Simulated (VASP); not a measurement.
# A VASP study of BaWO4 (PBEsol): structure first, properties next, part 2 of 8

How well does PBEsol reproduce what experiment finds for BaWO4? The cell is relaxed first, and properties follow on it. The start is a computed cell from the Materials Project.

VASP 6.6.1, plane waves and PAW; the level of theory is named at each step.

So far, gap on the k-mesh (eV): step 2 (full relaxation (PBEsol)) 4.58. The relaxed cell has a = 5.628, c = 12.646 Å (conventional setting).

## Step 3: Second relaxation

Level of this step: PBEsol; plane waves and PAW (Ba_sv, W, O) (VASP).

The basis stayed that of the start cell while the cell moved. A rerun from the cell reached resets it; the error of the finite cutoff stays.

File INCAR:

```
SYSTEM = BaWO4
PREC = Accurate
ENCUT = 520
EDIFF = 1E-06
NELM = 100
ISMEAR = 0
SIGMA = 0.05
LREAL = .FALSE.
ALGO = Normal
GGA = PS
NBANDS = 52
LASPH = .TRUE.
LORBIT = 11
LWAVE = .FALSE.
LCHARG = .FALSE.
KPAR = 8
IBRION = 2
NSW = 60
ISIF = 3
EDIFFG = -0.01
```

File POSCAR:

```
BaWO4
1.0
   -5.6283776970     -0.0000000909      0.0000000000
   -0.0000000909      5.6283776970      0.0000000000
    2.8141888940     -2.8141888030     -6.3229799096
Ba W O
2 2 8
Direct
    0.2500000000      0.7500000000      0.5000000000
    0.5000000000      0.5000000000      0.0000000000
    0.7500000000      0.2500000000      0.5000000000
    0.0000000000      0.0000000000      0.0000000000
    0.9513099671      0.3109390411      0.1587866994
    0.2074767323      0.8478476584      0.1587866994
    0.5425232677      0.4021523416      0.3412133006
    0.5978476584      0.2013099671      0.6587866994
    0.1521523416      0.0486900329      0.8412133006
    0.6890609589      0.7925232677      0.8412133006
    0.0609390411      0.4574767323      0.6587866994
    0.7986900329      0.9390609589      0.3412133006
```

File KPOINTS:

```
Automatic mesh
0
Gamma
5 5 5
0 0 0
```

Potentials, in the order of the species: Ba_sv, W and O (PBE family, release 64).

Started as:

```sh
$ mpirun -np 8 vasp_std
```

Log:

```text
[banner, memory and clock lines left out]
running    8 mpi-ranks, on    1 nodes
 distrk:  each k-point on    1 cores,    8 groups
 distr:  one band on    1 cores,    1 groups

 POSCAR found type information on POSCAR BaW O
 POSCAR found :  3 types and      12 ions
 [... a notice as in an earlier step ...]

 [... a notice as in an earlier step ...]

 LDA part: xc-table for (Slater+PW92), standard interpolation
 POSCAR, INCAR and KPOINTS ok, starting setup
 FFT: planning ... GRIDC
 FFT: planning ... GRID_SOFT
 FFT: planning ... GRID
 WAVECAR not read
 entering main loop
       N       E                     dE             d eps       ncg     rms          rms(c)
DAV:   1     0.538870029555E+03    0.53887E+03   -0.40545E+04  2216   0.142E+03
DAV:   2    -0.809024410260E+02   -0.61977E+03   -0.59704E+03  2996   0.335E+02
DAV:   3    -0.124735786804E+03   -0.43833E+02   -0.43522E+02  2644   0.957E+01
DAV:   4    -0.125990183626E+03   -0.12544E+01   -0.12518E+01  3352   0.155E+01
DAV:   5    -0.126007030081E+03   -0.16846E-01   -0.16837E-01  2808   0.165E+00    0.802E+01
DAV:   6    -0.106325323079E+03    0.19682E+02   -0.12403E+02  2912   0.425E+01    0.208E+01
DAV:   7    -0.105608077386E+03    0.71725E+00   -0.23640E+01  2856   0.209E+01    0.263E+01
DAV:   8    -0.105146736003E+03    0.46134E+00   -0.28714E+00  3008   0.856E+00    0.102E+01
DAV:   9    -0.105002705300E+03    0.14403E+00   -0.42188E-01  2868   0.326E+00    0.630E-01
DAV:  10    -0.105003291926E+03   -0.58663E-03   -0.26882E-02  2928   0.615E-01    0.701E-01
DAV:  11    -0.105001235368E+03    0.20566E-02   -0.11194E-02  2656   0.488E-01    0.296E-01
DAV:  12    -0.105001643709E+03   -0.40834E-03   -0.13376E-03  2744   0.166E-01    0.307E-02
DAV:  13    -0.105001666522E+03   -0.22814E-04   -0.96831E-05  2752   0.517E-02    0.840E-02
DAV:  14    -0.105001671247E+03   -0.47248E-05   -0.23971E-05  2928   0.234E-02    0.487E-02
DAV:  15    -0.105001671620E+03   -0.37242E-06   -0.54243E-06  2536   0.111E-02
   1 F= -.10500167E+03 E0= -.10500167E+03  d E =-.105002E+03
 curvature:   0.00 expect dE= 0.000E+00 dE for cont linesearch  0.000E+00
 trial: gam= 0.00000 g(F)=  0.874E-05 g(S)=  0.520E-04 ort = 0.000E+00 (trialstep = 0.100E+01)
 search vector abs. value=  0.607E-04
 reached required accuracy - stopping structural energy minimisation
```

The job ended after 25 s (8 MPI ranks of Intel Xeon 6975P-C (Granite Rapids), shared host; peak memory 3.5 GiB; 3.2 min of CPU time).

From OUTCAR (step 3):

```text
  LATTYP: Found a body centered tetragonal cell.
 ALAT       =     5.6283776970
 C/A-ratio  =     2.2468214644

 Found     21 irreducible k-points:

   ENCUT  =  520.0 eV  38.22 Ry    6.18 a.u.  10.47 10.47 13.89*2*pi/ulx,y,z

   NELECT =      80.0000    total number of electrons

 E-fermi :   0.3190

 k-point     1 :       0.0000    0.0000    0.0000
  band No.  band energies     occupation
    ...
     36      -0.4204      2.00000
     37      -0.4204      2.00000
     38      -0.1948      2.00000
     39       0.0671      2.00000
     40       0.0671      2.00000
     41       4.6671      0.00000
     42       4.8812      0.00000
     43       5.1126      0.00000
     44       5.2277      0.00000
     45       5.4677      0.00000
    ...

 k-point     2 :       0.2000    0.0000   -0.0000
  band No.  band energies     occupation
    ...
     36      -0.5020      2.00000
     37      -0.4232      2.00000
     38      -0.2080      2.00000
     39      -0.0344      2.00000
     40       0.0207      2.00000
     41       4.7571      0.00000
     42       4.9082      0.00000
     43       5.0881      0.00000
     44       5.2336      0.00000
     45       5.8678      0.00000
    ...

  Total        0.0769228      0.0769228      0.0330066     -0.0000002     -0.0000000     -0.0000000
  in kB        0.6152865      0.6152865      0.2640119     -0.0000015     -0.0000000     -0.0000000
  external PRESSURE =       0.4981950 kB  Pullay stress =       0.0000000 kB

  energy-cutoff  :      520.00
  volume of cell :      200.30
      direct lattice vectors                 reciprocal lattice vectors
    -5.628377697 -0.000000091  0.000000000    -0.177671090 -0.000000003 -0.079076639
    -0.000000091  5.628377697  0.000000000    -0.000000003  0.177671090 -0.079076639
     2.814188894 -2.814188803 -6.322979910     0.000000000  0.000000000 -0.158153278

 POSITION                                       TOTAL-FORCE (eV/Angst)
 -----------------------------------------------------------------------------------
     -0.00000      2.81419     -3.16149         0.000000     -0.000000      0.000000
     -2.81419      2.81419      0.00000         0.000000     -0.000000      0.000000
     -2.81419     -0.00000     -3.16149         0.000000     -0.000000      0.000000
      0.00000      0.00000      0.00000         0.000000     -0.000000      0.000000
     -4.90748      1.30323     -1.00401         0.001739      0.002759     -0.003464
     -0.72090      4.32515     -1.00401        -0.001739     -0.002759     -0.003464
     -2.09329      1.30323     -2.15748         0.001739      0.002759      0.003464
     -1.51096     -0.72090     -4.16550         0.002759     -0.001739     -0.003464
      1.51096     -2.09329     -5.31897        -0.002759      0.001739      0.003464
     -1.51096      2.09329     -5.31897         0.002759     -0.001739      0.003464
      1.51096      0.72090     -4.16550        -0.002759      0.001739     -0.003464
     -3.53509      4.32515     -2.15748        -0.001739     -0.002759      0.003464
 -----------------------------------------------------------------------------------
    total drift:                               -0.000000      0.000000      0.000000

  FREE ENERGIE OF THE ION-ELECTRON SYSTEM (eV)
  ---------------------------------------------------
  free  energy   TOTEN  =      -105.0016716196 eV

  energy  without entropy=     -105.0016716196  energy(sigma->0) =     -105.00167162

 total charge
# of ion       s       p       d       tot
------------------------------------------
    1        1.995   5.630   0.244   7.868
    2        1.995   5.630   0.244   7.868
    3        0.789   1.002   4.578   6.369
    4        0.789   1.002   4.578   6.369
    5        1.571   3.432   0.000   5.004
    6        1.571   3.432   0.000   5.004
    7        1.571   3.432   0.000   5.004
    8        1.571   3.432   0.000   5.004
    9        1.571   3.432   0.000   5.004
   10        1.571   3.432   0.000   5.004
   11        1.571   3.432   0.000   5.004
   12        1.571   3.432   0.000   5.004
--------------------------------------------------
tot         18.138  40.723   9.643  68.504

[... 5 parts as in an earlier step ...]

[... 7 further parts left out ...]
```

CONTCAR:

```
BaWO4
   1.00000000000000
    -5.6283776970000003   -0.0000000909000000    0.0000000000000000
    -0.0000000909000000    5.6283776970000003    0.0000000000000000
     2.8141888939999999   -2.8141888030000000   -6.3229799095999999
  Ba              W               O
     2     2     8
Direct
     0.2500000000000000    0.7500000000000000    0.5000000000000000
     0.5000000000000000    0.5000000000000000    0.0000000000000000
     0.7500000000000000    0.2500000000000000    0.5000000000000000
     0.0000000000000000    0.0000000000000000    0.0000000000000000
     0.9513099671000020    0.3109390410999993    0.1587866993999967
     0.2074767323000017    0.8478476583999992    0.1587866993999967
     0.5425232676999983    0.4021523416000008    0.3412133006000033
     0.5978476583999992    0.2013099671000020    0.6587866993999967
     0.1521523416000008    0.0486900328999980    0.8412133006000033
     0.6890609589000007    0.7925232676999983    0.8412133006000033
     0.0609390410999993    0.4574767323000017    0.6587866993999967
     0.7986900328999980    0.9390609589000007    0.3412133006000033
```

Little changed from the start: no atom moved by 0.005 Å and no cell edge by 0.1 %.

This step gave:

```yaml
free_energy_toten: -105.0017 eV
fermi_energy: 0.319 eV
pressure: 0.04982 GPa
scf_cycles_over_all_ionic_steps: 15
```

It ends with a largest force of 0.005 eV/Å and a pressure of 0.05 GPa. The volume moved by under 0.01 %: the run met its threshold at the first step.

(Part 2 of 8 ends here.)

[Lines on the potential files, build, host, timing and source positions are cut from VASP's logs without a mark.]

[Logs are printed without paths, hosts, clocks, repeated set-up lines and the standing remarks that a program may print on its own settings, such as how far it seeks lower states.]

[Hosts, paths, dates, database ids (printed as entryN), source tags and the programs' standing remarks are cut or masked in the printed files.]

[A measured line is paired with the nearest computed mode of its activity, which favours agreement.]

[In band tables of VASP the shares of atoms and orbitals are scaled to a sum of 1 inside the atoms' spheres.]
